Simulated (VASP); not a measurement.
# Adsorption sites of O on Ir(111)

Aim: adsorption energies of O on the high-symmetry sites of Ir(111), at a coverage of 1/4.

Calculated with VASP 6.6.1; RPBE; plane waves and PAW (Ir), in the first sound run; inputs show where later runs differ.

## Step 1: Set-up

It takes space group Fm-3m (No. 225, cubic). The conventional cell has a = 3.840 Å, b = 3.840 Å, c = 3.840 Å, α = 90.00°, β = 90.00°, γ = 90.00°. Ir has 12 Ir at 2.72 Å nearest.

Coordinates:

```cif
data_structure
_symmetry_space_group_name_H-M 'Fm-3m'
_symmetry_Int_Tables_number 225
_cell_length_a 3.8400
_cell_length_b 3.8400
_cell_length_c 3.8400
_cell_angle_alpha 90.000
_cell_angle_beta 90.000
_cell_angle_gamma 90.000
_cell_volume 56.62
loop_
_atom_site_label
_atom_site_type_symbol
_atom_site_symmetry_multiplicity
_atom_site_Wyckoff_symbol
_atom_site_fract_x
_atom_site_fract_y
_atom_site_fract_z
_atom_site_occupancy
Ir1 Ir 4 a 0.00000 0.00000 0.00000 1
```

## Step 2: The bulk reference, job relaxation, k-mesh 17×17×17

The bulk crystal is relaxed first, so that the slabs are cut at this functional's lattice.

The input, INCAR:

```
SYSTEM = Ir
PREC = Accurate
ENCUT = 570
EDIFF = 1E-06
NELM = 120
ISMEAR = 1
SIGMA = 0.15
LREAL = .FALSE.
ALGO = Normal
GGA = RP
NBANDS = 10
LASPH = .TRUE.
LORBIT = 11
LWAVE = .FALSE.
LCHARG = .FALSE.
KPAR = 4
IBRION = 2
NSW = 30
ISIF = 3
EDIFFG = -0.01
POTIM = 0.4
```

The input, POSCAR:

```
Ir
1.0
    0.0000000000      1.9200000000      1.9200000000
    1.9200000000      0.0000000000      1.9200000000
    1.9200000000      1.9200000000      0.0000000000
Ir
1
Direct
    0.0000000000      0.0000000000      0.0000000000
```

The input, KPOINTS:

```
Automatic mesh
0
Gamma
17 17 17
0 0 0
```

Potentials, in the order of the species: Ir (PBE family, release 64).

Started as:

```
> mpirun -np 4 vasp_std
```

Output:

```text
[banner, memory and clock lines left out]
running    4 mpi-ranks, on    1 nodes
 distrk:  each k-point on    1 cores,    4 groups
 distr:  one band on    1 cores,    1 groups

 POSCAR found type information on POSCAR Ir
 POSCAR found :  1 types and       1 ions
|                                                                             |
|               ----> ADVICE to this user running VASP <----                  |
|                                                                             |
|     You enforced a specific xc type in the INCAR file but a different       |
|     [... a line on the potential file left out ...]
|     I HOPE YOU KNOW WHAT YOU ARE DOING!                                     |
|                                                                             |

 LDA part: xc-table for (Slater+PW92), standard interpolation
 POSCAR, INCAR and KPOINTS ok, starting setup
 FFT: planning ... GRIDC
 FFT: planning ... GRID_SOFT
 FFT: planning ... GRID
 WAVECAR not read
 entering main loop
       N       E                     dE             d eps       ncg     rms          rms(c)
DAV:   1     0.532649409684E+02    0.53265E+02   -0.46805E+03  3308   0.888E+02
DAV:   2    -0.772510177954E+01   -0.60990E+02   -0.58065E+02  3392   0.205E+02
DAV:   3    -0.867933653183E+01   -0.95423E+00   -0.95087E+00  3888   0.316E+01
DAV:   4    -0.868812494594E+01   -0.87884E-02   -0.87854E-02  3732   0.276E+00
DAV:   5    -0.868829904658E+01   -0.17410E-03   -0.17410E-03  3816   0.373E-01    0.149E+01
DAV:   6    -0.825974409763E+01    0.42855E+00   -0.72879E-01  3678   0.106E+01    0.629E+00
DAV:   7    -0.817519534747E+01    0.84549E-01   -0.26354E-01  3900   0.589E+00    0.148E+00
DAV:   8    -0.817281306379E+01    0.23823E-02   -0.21264E-03  3594   0.498E-01    0.111E+00
DAV:   9    -0.816943835463E+01    0.33747E-02   -0.25016E-03  3762   0.696E-01    0.180E-02
DAV:  10    -0.816944544428E+01   -0.70896E-05   -0.15424E-05  4616   0.389E-02    0.289E-02
DAV:  11    -0.816944636646E+01   -0.92218E-06   -0.14942E-06  2706   0.157E-02
   1 F= -.81694464E+01 E0= -.81694103E+01  d E =-.816945E+01
 curvature:   0.00 expect dE= 0.000E+00 dE for cont linesearch  0.000E+00
 trial: gam= 0.00000 g(F)=  0.573E-68 g(S)=  0.165E+00 ort = 0.000E+00 (trialstep = 0.100E+01)
 search vector abs. value=  0.165E+00
 bond charge predicted
       N       E                     dE             d eps       ncg     rms          rms(c)
DAV:   1    -0.905874897820E+01   -0.88930E+00   -0.31051E+01  3582   0.776E+01    0.663E+00
DAV:   2    -0.812212677464E+01    0.93662E+00   -0.28444E+00  3622   0.194E+01    0.426E+00
DAV:   3    -0.805799025070E+01    0.64137E-01   -0.23751E-01  4492   0.482E+00    0.255E+00
DAV:   4    -0.805716858257E+01    0.82167E-03   -0.80591E-03  3782   0.513E-01    0.755E-01
DAV:   5    -0.805760540368E+01   -0.43682E-03   -0.10252E-03  3952   0.263E-01    0.666E-02
DAV:   6    -0.805766057052E+01   -0.55167E-04   -0.25991E-05  3978   0.333E-02    0.793E-03
DAV:   7    -0.805766013835E+01    0.43217E-06   -0.52925E-07  2830   0.857E-03
   2 F= -.80576601E+01 E0= -.80577852E+01  d E =0.111786E+00
[...]
3 F= -.81909257E+01 E0= -.81909166E+01  d E =-.214794E-01
 curvature:  -0.16 expect dE=-0.312E-04 dE for cont linesearch -0.312E-04
 ZBRENT: interpolating
 opt :   0.2690  next Energy=    -8.190952 (dE=-0.215E-01)
 bond charge predicted
       N       E                     dE             d eps       ncg     rms          rms(c)
DAV:   1    -0.819103844274E+01   -0.11358E-03   -0.27123E-03  3590   0.738E-01    0.756E-02
DAV:   2    -0.819096407873E+01    0.74364E-04   -0.17463E-04  3628   0.161E-01    0.270E-02
DAV:   3    -0.819095724269E+01    0.68360E-05   -0.31127E-05  3970   0.597E-02    0.102E-02
DAV:   4    -0.819095784171E+01   -0.59901E-06   -0.88636E-07  2480   0.946E-03
   4 F= -.81909578E+01 E0= -.81909476E+01  d E =-.215115E-01
 curvature:  -0.13 expect dE=-0.424E-06 dE for cont linesearch -0.424E-06
 trial: gam= 0.00000 g(F)=  0.586E-65 g(S)=  0.315E-05 ort =-0.722E-03 (trialstep = 0.854E+00)
 search vector abs. value=  0.315E-05
 reached required accuracy - stopping structural energy minimisation
```

Wall time 15 s (4 MPI ranks of AMD EPYC 9R45, shared host); peak memory 0.61 GiB; 59 s of CPU time.

The logs omit lines about the potential files and the build; timing stands in the text.

Parts of OUTCAR (step 2):

```text
ion  position               nearest neighbor table
   1  0.000  0.000  0.000-

  LATTYP: Found a face centered cubic cell.
 ALAT       =     3.8400000000

 Subroutine GETGRP returns: Found 48 space group operations
 (whereof 48 operations were pure point group operations)

The static configuration has the point symmetry O_h .

 Found    165 irreducible k-points:

   k-points           NKPTS =    165   k-points in BZ     NKDIM =    165   number of bands    NBANDS=     10

   dimension x,y,z NGX =    24 NGY =   24 NGZ =   24
   dimension x,y,z NGXF=    48 NGYF=   48 NGZF=   48

   ENCUT  =  570.0 eV  41.89 Ry    6.47 a.u.   5.29  5.29  5.29*2*pi/ulx,y,z

   NELECT =       9.0000    total number of electrons

 k-points in reciprocal lattice and weights: Automatic mesh
   0.00000000  0.00000000  0.00000000       0.000
   0.05882353  0.00000000  0.00000000       0.002
   0.11764706  0.00000000  0.00000000       0.002
   0.17647059  0.00000000  0.00000000       0.002
   0.23529412  0.00000000  0.00000000       0.002
   0.29411765  0.00000000  0.00000000       0.002
   0.35294118  0.00000000  0.00000000       0.002
   0.41176471  0.00000000  0.00000000       0.002
   0.47058824  0.00000000  0.00000000       0.002
[...]
-0.29411765  0.47058824  0.17647059       0.005
  -0.29411765  0.47058824  0.23529412       0.005

 average (electrostatic) potential at core
       1 -49.2660

 E-fermi :   9.7295

 k-point     1 :       0.0000    0.0000    0.0000
  band No.  band energies     occupation
    ...
      2       6.1762      2.00000
      3       6.1762      2.00000
      4       6.1762      2.00000
      5       8.6957      2.00000
      6       8.6957      2.00000
      7      24.2068      0.00000
      8      29.5891      0.00000
      9      29.5891      0.00000
     10      29.5891      0.00000

 k-point     2 :       0.0588    0.0000    0.0000
  band No.  band energies     occupation
    ...
      2       6.0990      2.00000
      3       6.2397      2.00000
      4       6.2397      2.00000
      5       8.6558      2.00000
      6       8.6558      2.00000
      7      24.4578      0.00000
      8      28.7793      0.00000
      9      29.8280      0.00000
     10      29.8280      0.00000

 k-point     3 :       0.1176    0.0000    0.0000
  band No.  band energies     occupation
    ...
      2       5.9042      2.00000
      3       6.4026      2.00000
      4       6.4026      2.00000
      5       8.5737      2.00000
      6       8.5737      2.00000
      7      25.1376      0.00000
      8      27.2267      0.00000
      9      30.5192      0.00000
     10      30.5192      0.00000

  Total       -0.0052169     -0.0052169     -0.0052169      0.0000000     -0.0000000      0.0000000
  in kB       -0.5690163     -0.5690163     -0.5690163      0.0000000     -0.0000000      0.0000000
  external PRESSURE =      -0.5690163 kB  Pullay stress =       0.0000000 kB

  energy-cutoff  :      570.00
  volume of cell :       14.69
      direct lattice vectors                 reciprocal lattice vectors
     0.000000000  1.943814476  1.943814476    -0.257226194  0.257226194  0.257226194
     1.943814476  0.000000000  1.943814476     0.257226194 -0.257226194  0.257226194
     1.943814476  1.943814476  0.000000000     0.257226194  0.257226194 -0.257226194

 POSITION                                       TOTAL-FORCE (eV/Angst)
 -----------------------------------------------------------------------------------
      0.00000      0.00000      0.00000         0.000000     -0.000000      0.000000
 -----------------------------------------------------------------------------------
    total drift:                               -0.000000      0.000000      0.000000

  FREE ENERGIE OF THE ION-ELECTRON SYSTEM (eV)
  ---------------------------------------------------
  free  energy   TOTEN  =        -8.1909578417 eV

  energy  without entropy=       -8.1909272233  energy(sigma->0) =       -8.19094764

 reached required accuracy - stopping structural energy minimisation

 total charge
# of ion       s       p       d       tot
------------------------------------------
    1        0.655   0.694   6.927   8.276

[... 3 further parts left out ...]
```

CONTCAR:

```
Ir
   1.00000000000000
     0.0000000000000000    1.9438144757335025    1.9438144757335025
     1.9438144757335025    0.0000000000000000    1.9438144757335025
     1.9438144757335025    1.9438144757335025    0.0000000000000000
  Ir
     1
Direct
     0.0000000000000000    0.0000000000000000    0.0000000000000000
```

This run has no spin polarisation. Its electron count is odd, so without a moment it is a metal by construction. The PAW data sets were made with PBE, which is usual practice but a small mismatch for other functionals. The run keeps the 48 symmetry operations of its start, so it cannot find a distortion of lower symmetry.

The steps of the relaxation:

| step | energy less that of the first step (eV) | largest force (eV/Å) | pressure (GPa) | volume (Å³) |
| --- | --- | --- | --- | --- |
| 1 | 0.0000 | 0.0000 | 13.52 | 14.16 |
| 2 | 0.1118 | 0.0000 | -25.35 | 16.21 |
| 3 | -0.0215 | 0.0000 | -0.45 | 14.71 |
| 4 | -0.0215 | 0.0000 | -0.06 | 14.69 |

| conventional cell, symmetrised | before | after | change |
| --- | --- | --- | --- |
| a (Å) | 3.840 | 3.888 | +1.2 % |
| b (Å) | 3.840 | 3.888 | +1.2 % |
| c (Å) | 3.840 | 3.888 | +1.2 % |
| volume (Å³/atom) | 14.16 | 14.69 | +3.8 % |

The relaxed structure:

```xyz
1
Lattice="0.0000 1.9438 1.9438 1.9438 0.0000 1.9438 1.9438 1.9438 0.0000" Properties=species:S:1:pos:R:3 pbc="T T T"
Ir    0.0000    0.0000    0.0000
```

Numbers from this step:

```yaml
electronic_cycles: 29
electrons: 9
free_energy_toten: -8.191 eV
fermi_energy: 9.729 eV
metallic: yes
```

The run ended after 4 ionic steps, 0.022 eV below its first step, once forces and stress met EDIFFG = -0.01.

Energy at zero smearing: -8.19095 eV.

## Step 3: The bulk reference, job self-consistent run, k-mesh 20×20×20

The input, INCAR:

```
SYSTEM = Ir
PREC = Normal
ENCUT = 440
EDIFF = 1E-06
NELM = 120
ISMEAR = 1
SIGMA = 0.15
LREAL = .FALSE.
ALGO = Fast
GGA = RP
NBANDS = 10
LASPH = .TRUE.
LORBIT = 11
LWAVE = .FALSE.
LCHARG = .FALSE.
KPAR = 4
```

The input, POSCAR:

```
Ir
1.0
    0.0000000000      1.9438144757      1.9438144757
    1.9438144757      0.0000000000      1.9438144757
    1.9438144757      1.9438144757      0.0000000000
Ir
1
Direct
    0.0000000000      0.0000000000      0.0000000000
```

The input, KPOINTS:

```
Automatic mesh
0
Gamma
20 20 20
0 0 0
```

Started as:

```
> mpirun -np 4 vasp_std
```

Output:

```text
[banner, memory and clock lines left out]
running    4 mpi-ranks, on    1 nodes
[...]
[... a notice as in an earlier step ...]

 LDA part: xc-table for (Slater+PW92), standard interpolation
 POSCAR, INCAR and KPOINTS ok, starting setup
[...]
entering main loop
       N       E                     dE             d eps       ncg     rms          rms(c)
DAV:   1     0.410286407299E+02    0.41029E+02   -0.39337E+03  5288   0.704E+02
DAV:   2    -0.793274950619E+01   -0.48961E+02   -0.45896E+02  5258   0.179E+02
DAV:   3    -0.871815697031E+01   -0.78541E+00   -0.78308E+00  5950   0.275E+01
DAV:   4    -0.872522829288E+01   -0.70713E-02   -0.70705E-02  5768   0.247E+00
[...]
RMM:  12    -0.819336938692E+01   -0.39617E-05   -0.36980E-05  6508   0.445E-02    0.807E-02
RMM:  13    -0.819336272668E+01    0.66602E-05   -0.19804E-05  5553   0.444E-02    0.100E-02
RMM:  14    -0.819336285635E+01   -0.12967E-06   -0.37764E-06  6040   0.186E-02
   1 F= -.81933629E+01 E0= -.81940002E+01  d E =0.191199E-02
```

It took 4 s on 4 MPI ranks; peak memory 0.44 GiB.

From OUTCAR (step 3):

```text
  Total       -0.0269438     -0.0269438     -0.0269438      0.0000000     -0.0000000      0.0000000
  in kB       -2.9388340     -2.9388340     -2.9388340      0.0000000     -0.0000000      0.0000000
  external PRESSURE =      -2.9388340 kB  Pullay stress =       0.0000000 kB

 POSITION                                       TOTAL-FORCE (eV/Angst)
 -----------------------------------------------------------------------------------
      0.00000      0.00000      0.00000        -0.000000     -0.000000     -0.000000
 -----------------------------------------------------------------------------------
    total drift:                               -0.000000     -0.000000     -0.000000

  FREE ENERGIE OF THE ION-ELECTRON SYSTEM (eV)
  ---------------------------------------------------
  free  energy   TOTEN  =        -8.1933628564 eV

  energy  without entropy=       -8.1952748510  energy(sigma->0) =       -8.19400019

[... 3 further parts left out ...]
[key lines of the parts left out:]
E-fermi :   9.7781
```

Numbers from this step:

```
electronic cycles       : 14
free energy (TOTEN)     : -8.193 eV
energy at zero smearing : -8.194 eV
Fermi energy            : 9.778 eV
```

Energy at zero smearing: -8.19400 eV.

The run ends at a pressure of -0.29 GPa.

[end of part 1 of 7]

[Lines on the potential files, build, host, timing and source positions are cut from VASP's logs without a mark.]

[Logs are printed without paths, hosts, clocks, repeated set-up lines and the standing remarks that a program may print on its own settings, such as how far it seeks lower states.]

[Hosts, paths, dates, database ids (printed as entryN), source tags and the programs' standing remarks are cut or masked in the printed files.]

[Runs that stopped without an error message from VASP are left out.]

[In band tables of VASP the shares of atoms and orbitals are scaled to a sum of 1 inside the atoms' spheres.]
